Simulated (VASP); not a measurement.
Method: LDA (Ceperley-Alder, Perdew-Zunger), VASP's LDA PAW potentials (set 64) (plane waves; VASP).

Input for VASP

INCAR:
```
SIGMA=0.1   # width (eV)
ENCUT=400   # plane-wave cut-off (eV)
ALGO=Normal   # blocked Davidson
EDIFFG=-0.02
PREC=Accurate
LCHARG=.False.
ISMEAR=1
LREAL=.False.   # projection in real space or not
NELM=100   # most electronic steps
SYSTEM=Te2Rh
EDIFF=1E-6   # SCF stop (eV)
LASPH=.True.
IBRION=2
ISIF=3   # ions, shape and volume
LWAVE=.False.
LMAXMIX=4
NSW=60   # most ionic steps
```

**KPOINTS**
```
Automatic mesh
0
Gamma
8 8 6
0 0 0
```

File POSCAR:
```
Te2Rh
1
    3.8940435459    -0.0000000000    -0.0000000000
   -1.9470217730     3.3723403725    -0.0000000000
   -0.0000000000     0.0000000000     5.2078888813
Te Rh
2 1
Direct
  0.3333330000   0.6666670000   0.2578041646
  0.6666670000   0.3333330000   0.7421958354
  0.0000000000   0.0000000000   1.0000000000
```

POTCAR, in this order: Te Rh_pv (LDA.64 set). Program: vasp_std.

What VASP printed:

### OSZICAR
```
       N       E                     dE             d eps       ncg     rms          rms(c)
DAV:   1     0.128952227436E+03    0.12895E+03   -0.12496E+04  2100   0.114E+03
DAV:   2    -0.129362806937E+02   -0.14189E+03   -0.14008E+03  2071   0.279E+02
DAV:   3    -0.177867157430E+02   -0.48504E+01   -0.47920E+01  2066   0.509E+01
DAV:   4    -0.178570731704E+02   -0.70357E-01   -0.70262E-01  2121   0.615E+00
DAV:   5    -0.178581627070E+02   -0.10895E-02   -0.10895E-02  1958   0.672E-01    0.123E+01
DAV:   6    -0.176351480332E+02    0.22301E+00   -0.38599E-01  1786   0.570E+00    0.637E+00
DAV:   7    -0.175962988586E+02    0.38849E-01   -0.50307E-01  1754   0.415E+00    0.187E+00
DAV:   8    -0.175619341225E+02    0.34365E-01   -0.23515E-01  1745   0.422E+00    0.104E+00
DAV:   9    -0.175617260476E+02    0.20807E-03   -0.81631E-03  1825   0.603E-01    0.669E-01
DAV:  10    -0.175610758435E+02    0.65020E-03   -0.44222E-03  1778   0.623E-01    0.183E-01
DAV:  11    -0.175610127919E+02    0.63052E-04   -0.44389E-04  1887   0.157E-01    0.768E-02
DAV:  12    -0.175610140652E+02   -0.12732E-05   -0.23551E-05  1770   0.365E-02    0.308E-02
DAV:  13    -0.175610125019E+02    0.15632E-05   -0.50180E-06  1678   0.160E-02    0.136E-02
DAV:  14    -0.175610124636E+02    0.38286E-07   -0.94516E-07   890   0.613E-03
   1 F= -.17561012E+02 E0= -.17560430E+02  d E =-.175610E+02
       N       E                     dE             d eps       ncg     rms          rms(c)
DAV:   1    -0.175620419351E+02   -0.10294E-02   -0.22467E-02  1738   0.143E+00    0.222E-01
DAV:   2    -0.175616552958E+02    0.38664E-03   -0.99101E-03  1733   0.890E-01    0.157E-01
DAV:   3    -0.175612002589E+02    0.45504E-03   -0.26005E-03  1749   0.441E-01    0.561E-02
DAV:   4    -0.175611668998E+02    0.33359E-04   -0.18868E-04  1906   0.935E-02    0.238E-02
DAV:   5    -0.175611622326E+02    0.46672E-05   -0.24338E-05  1794   0.410E-02    0.172E-02
DAV:   6    -0.175611619643E+02    0.26826E-06   -0.28638E-06  1374   0.138E-02
   2 F= -.17561162E+02 E0= -.17560544E+02  d E =-.149501E-03
       N       E                     dE             d eps       ncg     rms          rms(c)
DAV:   1    -0.175622039576E+02   -0.10417E-02   -0.25569E-02  1738   0.152E+00    0.237E-01
DAV:   2    -0.175617666720E+02    0.43729E-03   -0.11332E-02  1733   0.952E-01    0.169E-01
DAV:   3    -0.175612437472E+02    0.52292E-03   -0.29735E-03  1750   0.472E-01    0.587E-02
DAV:   4    -0.175612059174E+02    0.37830E-04   -0.21501E-04  1903   0.998E-02    0.255E-02
DAV:   5    -0.175612006610E+02    0.52563E-05   -0.27349E-05  1791   0.434E-02    0.189E-02
DAV:   6    -0.175612003841E+02    0.27699E-06   -0.32803E-06  1462   0.147E-02
   3 F= -.17561200E+02 E0= -.17560547E+02  d E =-.187920E-03
       N       E                     dE             d eps       ncg     rms          rms(c)
DAV:   1    -0.175619370245E+02   -0.73636E-03   -0.13837E-02  1728   0.116E+00    0.206E-01
DAV:   2    -0.175618246243E+02    0.11240E-03   -0.11794E-02  1749   0.959E-01    0.179E-01
DAV:   3    -0.175612701137E+02    0.55451E-03   -0.31367E-03  1731   0.478E-01    0.390E-02
DAV:   4    -0.175612562125E+02    0.13901E-04   -0.14008E-04  1737   0.732E-02    0.174E-02
DAV:   5    -0.175612518343E+02    0.43781E-05   -0.21197E-05  1917   0.409E-02    0.130E-02
DAV:   6    -0.175612519323E+02   -0.97994E-07   -0.10716E-06   887   0.103E-02
   4 F= -.17561252E+02 E0= -.17560584E+02  d E =-.515483E-04
```

### OUTCAR
```
------------------------ aborting loop because EDIFF is reached ----------------------------------------
  FORCE on cell =-STRESS in cart. coord.  units (eV):
  Direction    XX          YY          ZZ          XY          YZ          ZX
  --------------------------------------------------------------------------------------
  Total        0.0093561      0.0093561     -0.0058849     -0.0000000      0.0000000     -0.0000000
  in kB        0.2194953      0.2194953     -0.1380606     -0.0000000      0.0000000     -0.0000000
  external PRESSURE =       0.1003100 kB  Pullay stress =       0.0000000 kB
  volume of cell :       68.29
      direct lattice vectors                 reciprocal lattice vectors
     3.886969144  0.000000000  0.000000000     0.257269858  0.148534833 -0.000000000
    -1.943484572  3.366213762 -0.000000000    -0.000000000  0.297069667 -0.000000000
     0.000000000  0.000000000  5.219508939    -0.000000000  0.000000000  0.191588905
  FREE ENERGIE OF THE ION-ELECTRON SYSTEM (eV)
  ---------------------------------------------------
  free  energy   TOTEN  =       -17.5612519323 eV

  energy  without entropy=      -17.5592467474  energy(sigma->0) =      -17.56058354

 reached required accuracy - stopping structural energy minimisation
```
(Selected blocks of OUTCAR.)

**CONTCAR**
```
Te2Rh
   1.00000000000000
     3.8869691442044143    0.0000000000001050    0.0000000000000000
    -1.9434845721520253    3.3662137623425088   -0.0000000000000000
     0.0000000000000000    0.0000000000000001    5.2195089386008027
  Te              Rh
     2     1
Direct
     0.3333330000000032    0.6666669999999968    0.2586779138344071
     0.6666669999999968    0.3333330000000032    0.7413220861655929
     0.0000000000000000    0.0000000000000000    0.0000000000000000
```

The structure comes from a computed database's Te2Rh entry (P-3m1); how it stands against other phases isn't given here. This run relaxes it. Symmetry was kept, so distortions that lower it aren't found. The start is the result of an earlier pass. The electron count is odd and the run is not spin-polarised, which forces a metal.
